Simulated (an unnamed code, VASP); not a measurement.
# Cross-check of MnSe (NiAs prototype) between VASP and the unnamed code

Wanted: the spread between two codes on one cell, functional and k mesh. The cell is invented: As first built, before any earlier steps moved the atoms or strained the cell (in the runner's words): NiAs prototype, lattice guessed from radii. It may not be a known or stable phase. The cell is taken from a series of runs on this material, whose earlier steps may have relaxed, scaled, displaced or heated it; both programs get it as it stands.

Main program and level: unnamed code; plane waves, with VASP 6.6.1 beside it; r2SCAN0.

### 1. Starting point

Symmetry: P6_3/mmc, No. 194, hexagonal system. The conventional cell has a = 3.918 Å, b = 3.918 Å, c = 6.491 Å, α = 90.00°, β = 90.00°, γ = 120.00°. Mn has 6 Se at 2.78 Å nearest. Nearest to Se lie 6 Mn at 2.78 Å. As first built, before any earlier steps moved the atoms or strained the cell (in the runner's words): NiAs prototype, lattice guessed from radii. Farther neighbours and most contacts between anions are not listed.

### 2. The unnamed code: single point, r2SCAN0

The unnamed code runs on its default PAW (the set named soft_2) files.

With cell and atoms fixed, the geometry can't cause a difference; cores, projectors, grids and the points listed under the comparison can.

Contents of input.yaml:

```yaml
crystal:
  lattice:
    - [3.918036752, -2.9566e-05, 0.0]
    - [-1.958992771, 3.393134143, 0.0]
    - [0.0, 0.0, 6.491228561]
  atoms:
    - { symbol: Mn, position: [0.0, 0.0, 0.0], spin: 4.5 }
    - { symbol: Mn, position: [0.0, 0.0, 0.5], spin: -4.5 }
    - { symbol: Se, position: [0.333333333, 0.666666667, 0.25] }
    - { symbol: Se, position: [0.666666667, 0.333333333, 0.75] }
magnetization:
  spin_polarized: true
kpoints:
  mp_grid: { grid: [6, 6, 3] }
hamiltonian:
  xc: r2scan0
scf:
  occupations: { method: fermi_dirac, width: 0.05 }
output:
  eigenvalues: true
```

Started as:

```sh
> dft run input.yaml --threads 4 --pin off --max-ram 8192MiB --backend cpu --events-out ev --progress --plain --runs-dir out
```

Numbers of over 12 decimals in the logs are rounded to 6 here.

What it wrote:

```text
Engine: dft, aarch64-unknown-linux-gnu
Pseudopotentials: kind: paw
Pseudopotential: Mn, paw, valence charge 15, recommended cutoff 500 eV (meta_gga), Mn.paw
Pseudopotential: Se, paw, valence charge 16, recommended cutoff 500 eV (meta_gga), Se.paw
Functional definition: r2SCAN0
  parameter a = 0.25
  parameter k0 = 0.174
  parameter k1 = 0.065
  parameter a1 = 4.9479
  exchange = (1 - a)*r2scan_x(k0 = k0, k1 = k1, a1 = a1) + a*exact_x
  correlation = r2scan_c
Crystal: 4 atoms, lattice volume = 86.297 Å³
Basis set: ecut = 500 eV, 2189 PW (Γ), exchange–correlation on 120×120×192 points (64 copies of the dense FFT grid, shifted against one another)
Bands: 43, of which v1, the nominal top of the filled ones, is band 31 counted from 1 (30 counted from 0)
Symmetry: 12 space group operations
Space group: P-3m1 (ITA 164), of the structure as read, at distance tolerance 4.4e-5 Å
Magnetic group: BNS 194.269 (UNI 1499), of the structure as read, at distance tolerance 4.4e-5 Å
k-points: 17 of 108
Non-local potential: Mn, projectors of the file, l = 0: 3, l = 1: 2, l = 2: 3, l = 3: 1
Non-local potential: Se, projectors of the file, l = 0: 2, l = 1: 2, l = 2: 3, l = 3: 1
PAW form: soft (Blöchl's): semilocal exchange-correlation on the pseudo side does not see the compensation charge
PAW frozen core: Mn, regenerated for the run's functional, and the local potential with it (the file was generated under x = pbe(κ = 0.804, μ = 0.219515), c = pbe(β = 0.066725))
PAW frozen core: Se, regenerated for the run's functional, and the local potential with it (the file was generated under x = pbe(κ = 0.804, μ = 0.219515), c = pbe(β = 0.066725))
PAW one-centre angular grid: Mn, 590 points (default); XC on 160 Gauss nodes
PAW one-centre angular grid: Se, 590 points (default); XC on 160 Gauss nodes
Initial density: superposition of atomic densities (chi_scale 0.1, normalization cell, long waves kept (reshape's long-wave potential 0.00 eV rms))
Starting moments: Σ|m| = 9 μB on 2 of 4 sites
Starting magnetic order: altermagnet, g-wave, bulk spin-momentum locking; spin-degenerate planes through Γ normal to [0 0 1], [1 -1 0], [1 2 0], [2 1 0] of the run's lattice
Initial wavefunctions: pseudopotential atomic-orbital guess
Functional: x = r2scan, c = r2scan; τ floored in thin density (d = 2e-4 eV/Å³), warm-up for x = 0.75 r2scan + 0.25 exact, c = r2scan; τ floored in thin density (d = 2e-4 eV/Å³)
SCF iter   1: F=—  HF=-18772.456032 eV  |F-HF|=—  |Δ(HF+E_count)|=         —  Δρ=1.48e-1 (↑1.48e-1 ↓1.48e-1)  dr2=7.28e1  dr2_τ=3.27e-1  dr2_m=2.99e0  M=-0.000 μB ∫|m|=6.135 μB  β_m=0.30  ethr=1.00e-1  ⟨swp⟩=6.6  Hψ=4074  notcnv=0
preconditioner: auto → Kerker (q_TF=auto, 2.582 Å⁻¹)  [metal: Δε(μ)=0.004 eV  Ē_g=9.447 eV  σ=0.050 eV  W_gap=0.02  n_scr=22 (ndim 8)  ℏωp=20.4 eV  f_vac=0.000  D(μ)=6.48/eV (n_scr^D=66)]
spin=Collinear: Kerker preconditioning applied to the charge; magnetization (m = ρ↑ − ρ↓) channel mixes plain (no charge-response kernel on spin).
iter 2 solved again at ethr=1.12e-3 eV; its pass at ethr=1.00e-1 eV (dr2=6.93e-1 eV) is discarded
SCF iter   2: F=—  HF=-18766.294961 eV  |F-HF|=—  |Δ(HF+E_count)|=    6.16e0  Δρ=3.18e-2 (↑3.18e-2 ↓3.18e-2)  dr2=5.58e-1  dr2_τ=9.24e-2  dr2_m=5.56e-1  M=-0.000 μB ∫|m|=8.948 μB  β_m=1.00  ethr=1.12e-3  ⟨swp⟩=5.6  Hψ=7510  notcnv=0  defer=6
eigensolver tolerance schedule: the retry pair's looser diagonalisation over-reported the residual by 0.24 of it (diagonalisation noise at 0.25 of the residual, at the tolerance the schedule requests for it); recorded, not acted on — ethr = c·dr2/N_el stays at c = 1.0e-1
preconditioner: auto → none  [insulator: Δε(μ)=0.817 eV  Ē_g=9.224 eV  σ=0.050 eV  W_gap=1.00  n_scr=22 (ndim 8)  ℏωp=20.4 eV  f_vac=0.000  D(μ)=0.00/eV (n_scr^D=0)]
SCF iter   3: F=—  HF=-18766.602659 eV  |F-HF|=—  |Δ(HF+E_count)|=   3.08e-1  Δρ=1.29e-2 (↑1.29e-2 ↓1.29e-2)  dr2=2.40e-1  dr2_τ=4.10e-3  dr2_m=1.80e-2  M=0.000 μB ∫|m|=9.140 μB  β_m=1.00  ethr=9.00e-4  ⟨swp⟩=4.2  Hψ=4132  notcnv=0  defer=2
SCF iter   4: F=—  HF=-18767.269457 eV  |F-HF|=—  |Δ(HF+E_count)|=   6.67e-1  Δρ=5.12e-3 (↑5.11e-3 ↓5.12e-3)  dr2=2.17e-2  dr2_τ=4.64e-4  dr2_m=1.27e-2  M=-0.000 μB ∫|m|=9.240 μB  β_m=0.30  ethr=3.87e-4  ⟨swp⟩=3.4  Hψ=4298  notcnv=0  defer=2
Mixer restart at iter 4: flushing history
spin-set hold released at iteration 4 (site moments contracting): the magnetisation degrees of freedom join the quasi-Newton model from the next iteration; the mixer history was flushed
SCF iter   5: F=—  HF=-18767.548493 eV  |F-HF|=—  |Δ(HF+E_count)|=   2.79e-1  Δρ=3.72e-3 (↑3.72e-3 ↓3.72e-3)  dr2=1.19e-2  dr2_τ=2.71e-4  dr2_m=7.83e-3  M=-0.000 μB ∫|m|=9.271 μB  β_m=0.65  ethr=3.49e-5  ⟨swp⟩=4.1  Hψ=3612  notcnv=0  defer=2
SCF iter   6: F=—  HF=-18767.847554 eV  |F-HF|=—  |Δ(HF+E_count)|=   2.99e-1  Δρ=5.62e-3 (↑5.62e-3 ↓5.62e-3)  dr2=9.30e-2  dr2_τ=2.69e-4  dr2_m=2.36e-3  M=-0.000 μB ∫|m|=9.293 μB  β_m=0.48  ethr=1.92e-5  ⟨swp⟩=4.2  Hψ=4459  notcnv=0  defer=2
SCF iter   7: F=—  HF=-18767.822121 eV  |F-HF|=—  |Δ(HF+E_count)|=   2.54e-2  Δρ=6.82e-4 (↑6.80e-4 ↓6.82e-4)  dr2=7.96e-5  dr2_τ=2.07e-5  dr2_m=3.34e-4  M=0.000 μB ∫|m|=9.324 μB  β_m=0.67  ethr=1.92e-5  ⟨swp⟩=4.1  Hψ=4508  notcnv=0
SCF iter   8: F=-18767.822396 eV  HF=-18767.822397 eV  |F-HF|=2.08e-7  |Δ(HF+E_count)|=   2.75e-4  Δρ=1.96e-4 (↑1.96e-4 ↓1.85e-4)  dr2=1.82e-5  dr2_τ=1.61e-6  dr2_m=2.25e-5  M=-0.000 μB ∫|m|=9.327 μB  ethr=1.28e-7  ⟨swp⟩=4.0  Hψ=3845  notcnv=0
SCF 1 stopped early in 8 iterations: F = -18767.822396 eV  dr2 = 1.82e-5
  greatest PAW one-centre occupation: 1.005 electrons in one spin orbital (limit 2), on the Mn atom at site 1 (counted from 0), in its partial waves of l = 1
Initial density: handed on by an earlier stage of this run
Starting moments: Σ|m| = 9 μB on 2 of 4 sites; this step starts from the density that it was given
Initial wavefunctions: those handed on with the density
Functional: x = 0.75 r2scan + 0.25 exact, c = r2scan; τ floored in thin density (d = 2e-4 eV/Å³)
Frozen-core exchange: fock
[...]
preconditioner: auto → none  [insulator: Δε(μ)=3.662 eV  Ē_g=12.536 eV  σ=0.050 eV  W_gap=1.00  n_scr=22 (ndim 8)  ℏωp=20.4 eV  f_vac=0.026  D(μ)=0.00/eV (n_scr^D=0)]
[...]
SCF iter   3: F=—  HF=-18764.999645 eV  |F-HF|=—  |Δ(HF+E_count)|=   1.06e-2  Δρ=1.71e-3 (↑1.71e-3 ↓1.67e-3)  dr2=1.64e-3  dr2_τ=1.47e-4  dr2_m=1.95e-3  M=0.000 μB ∫|m|=9.604 μB  β_m=0.69  ethr=2.93e-7  ⟨swp⟩=5.0  Hψ=5730  notcnv=0
SCF iter   4: F=—  HF=-18764.999736 eV  |F-HF|=—  |Δ(HF+E_count)|=   9.06e-5  Δρ=4.56e-4 (↑3.82e-4 ↓4.56e-4)  dr2=1.09e-4  dr2_τ=7.49e-6  dr2_m=1.27e-4  M=0.000 μB ∫|m|=9.600 μB  β_m=0.67  ethr=2.93e-7  ⟨swp⟩=4.2  Hψ=4429  notcnv=0
SCF iter   5: F=-18764.999657 eV  HF=-18764.999679 eV  |F-HF|=2.23e-5  |Δ(HF+E_count)|=   5.64e-5  Δρ=6.36e-5 (↑4.93e-5 ↓6.36e-5)  dr2=2.51e-5  dr2_τ=8.94e-8  dr2_m=4.05e-7  M=0.000 μB ∫|m|=9.601 μB  ethr=1.46e-7  ⟨swp⟩=3.6  Hψ=3487  notcnv=0
SCF 2 stopped early in 5 iterations: F = -18764.999657 eV  dr2 = 2.51e-5
  greatest PAW one-centre occupation: 1.008 electrons in one spin orbital (limit 2), on the Mn atom at site 0 (counted from 0), in its partial waves of l = 1
hybrid outer 1: dexx = +8.312e-2 eV, tail = 3.18e-4 eV
Frozen-core exchange: fock
SCF iter   1: F=—  HF=-18764.999464 eV  |F-HF|=—  |Δ(HF+E_count)|=         —  Δρ=1.09e-4 (↑1.09e-4 ↓6.96e-5)  dr2=1.19e-5  dr2_τ=2.27e-7  dr2_m=3.17e-6  M=0.000 μB ∫|m|=9.600 μB  β_m=0.30  ethr=2.57e-6  ⟨swp⟩=4.1  Hψ=3290  notcnv=0
preconditioner: auto → none  [insulator: Δε(μ)=3.693 eV  Ē_g=12.640 eV  σ=0.050 eV  W_gap=1.00  n_scr=22 (ndim 8)  ℏωp=20.4 eV  f_vac=0.025  D(μ)=0.00/eV (n_scr^D=0)]
SCF iter   2: F=—  HF=-18764.999475 eV  |F-HF|=—  |Δ(HF+E_count)|=   1.08e-5  Δρ=7.41e-5 (↑7.41e-5 ↓5.72e-5)  dr2=4.44e-6  dr2_τ=7.80e-8  dr2_m=1.97e-6  M=0.000 μB ∫|m|=9.600 μB  β_m=0.45  ethr=1.75e-8  ⟨swp⟩=4.2  Hψ=4117  notcnv=0
SCF iter   3: F=—  HF=-18764.999475 eV  |F-HF|=—  |Δ(HF+E_count)|=   2.80e-7  Δρ=2.54e-5 (↑1.11e-5 ↓2.54e-5)  dr2=1.41e-6  dr2_τ=1.75e-8  dr2_m=2.00e-7  M=0.000 μB ∫|m|=9.600 μB  β_m=0.53  ethr=7.06e-9  ⟨swp⟩=3.8  Hψ=3092  notcnv=0  defer=3
SCF iter   4: F=—  HF=-18764.999475 eV  |F-HF|=—  |Δ(HF+E_count)|=   6.41e-8  Δρ=1.69e-5 (↑1.69e-5 ↓6.58e-6)  dr2=8.93e-7  dr2_τ=3.83e-9  dr2_m=6.59e-8  M=0.000 μB ∫|m|=9.600 μB  β_m=0.45  ethr=2.16e-9  ⟨swp⟩=4.1  Hψ=3110  notcnv=0  defer=4
SCF iter   5: F=—  HF=-18764.999475 eV  |F-HF|=—  |Δ(HF+E_count)|=   1.68e-7  Δρ=9.88e-6 (↑9.88e-6 ↓3.84e-6)  dr2=2.90e-7  dr2_τ=1.17e-9  dr2_m=1.98e-8  M=0.000 μB ∫|m|=9.600 μB  β_m=0.61  ethr=1.39e-9  ⟨swp⟩=2.4  Hψ=2580  notcnv=0  defer=5
iter 6 solved again at ethr=5.42e-12 eV; its pass at ethr=4.59e-10 eV (dr2=3.36e-9 eV) is discarded
SCF iter   6: F=-18764.999475 eV  HF=-18764.999475 eV  |F-HF|=9.02e-10  |Δ(HF+E_count)|=   5.23e-8  Δρ=1.94e-6 (↑1.94e-6 ↓1.88e-6)  dr2=4.37e-9  dr2_τ=1.66e-10  dr2_m=2.24e-9  M=0.000 μB ∫|m|=9.600 μB  ethr=5.42e-12  ⟨swp⟩=4.1  Hψ=7767  notcnv=0  defer=4
SCF 3 converged in 6 iterations: F = -18764.999475 eV  dr2 = 4.37e-9
hybrid outer 2: dexx = +5.540e-6 eV, tail = 2.76e-7 eV, Δε = 1.10e-2 eV (about 4.52e-4 eV left of the loop's levels)
this state was not tested for a lower state beside it, because the functional holds exact exchange (a hybrid, or Hartree-Fock), whose exchange loop this test does not read (fock_operator); the stability check (scf.self_checks: high) cannot read this state: a pseudopotential is PAW: the check reads norm-conserving sets alone
hybrid SCF converged: 2 outer / 11 inner (+8 warm-up), last move |dexx| = 5.54e-6 eV, tail = 2.76e-7 eV
Magnetization: 0.0000 μB (31.0000 up, 31.0000 down)
Absolute magnetization: 9.6046 μB (∫|ρ↑−ρ↓|, with the PAW one-centre terms)
Spin contamination: 4.9634 ħ² per cell (⟨S²⟩ above its minimum at these occupations)
Per-site moments (μB) at R_I (Å): [(4.585570, 1.148389), (-4.585568, 1.148389), (-2.031709874342824e-6, 1.148389), (-2.0317098740074666e-6, 1.148389)]
Free energy (F): -18764.999475 eV
Frozen-core exchange: fock
Harris-Foulkes:  -18764.999475 eV  (|F-HF|=9.02e-10)
Internal energy: -18764.999475 eV  (E = F + TS)
E sigma→0 (E₀):  -18764.999475 eV
Fermi energy:    10.161864 eV
--- Per-component energies (eV) ---
  E_band       = -1609.493332
  E_kinetic    = 832.180709
  E_local      = -9158.475723  (includes V_loc(G=0)·N_el)
  E_nonlocal   = -676.942362
  E_hartree    = 4163.154923
  E_xc         = -316.487119
  E_vxc        = -397.472418  (∫ρ·V_xc dr)
  E_exx        = -296.758978  (= α·E_x^exact, valence–valence)
  E_paw        = -6282.782304  (= ΣΔE_a)
  E_vpaw       = 37.879091  (= ΣTr[D̂ρ^β])
  E_aug_tail   = -0.000433  (compensation charges beyond the density's cutoff)
  E_vtau       = 20.541723  (kinetic-family band-sum trace: ∫τ·v_τ [+ j·A + Jᵃ·Aᵃ] dr)
  E_ewald      = -7023.614244
  E_core_change = -5.273943  (= ΣΔE_core)
  E_smearing   = -0.000000  (= −TS)
  E_closure    = 0.000000  (closes the sum)
  Σ components = -18764.999475   (vs F -18764.999475, Δ=0.00e0)
--- Band table (eV; the first three rows and the last of 34) ---
  k-point 0 ↑: bands = [... 27 lower, 7.5377, 7.7452, 7.8105, 7.8105, 12.1689, 13.3891, 13.4794, 13.4794, ... 8 higher]
  k-point 1 ↑: bands = [... 27 lower, 7.0688, 7.0688, 8.3381, 8.3381, 12.6063, 13.3626, 13.3626, 13.7193, ... 8 higher]
  k-point 2 ↑: bands = [... 27 lower, 6.5613, 7.0792, 7.8248, 7.9398, 12.9948, 13.3621, 13.7246, 13.8903, ... 8 higher]
  k-point 16 ↓: bands = [... 27 lower, 4.8129, 4.8129, 7.1870, 7.1870, 13.2671, 13.6528, 13.6528, 14.4701, ... 8 higher]
```

Elapsed: 49 s, on 4 threads of Arm Neoverse V2, shared host; peak memory 2.7 GiB.

[end of part 1 of 2]

[Lines on the potential files, build, host, timing and source positions are cut from VASP's logs without a mark.]

[Logs are printed without paths, hosts, clocks, repeated set-up lines and the standing remarks that a program may print on its own settings, such as how far it seeks lower states.]

[Hosts, paths, dates, database ids (printed as entryN), source tags and the programs' standing remarks are cut or masked in the printed files.]

[VASP runs that did not converge can be left out without a line of their own.]
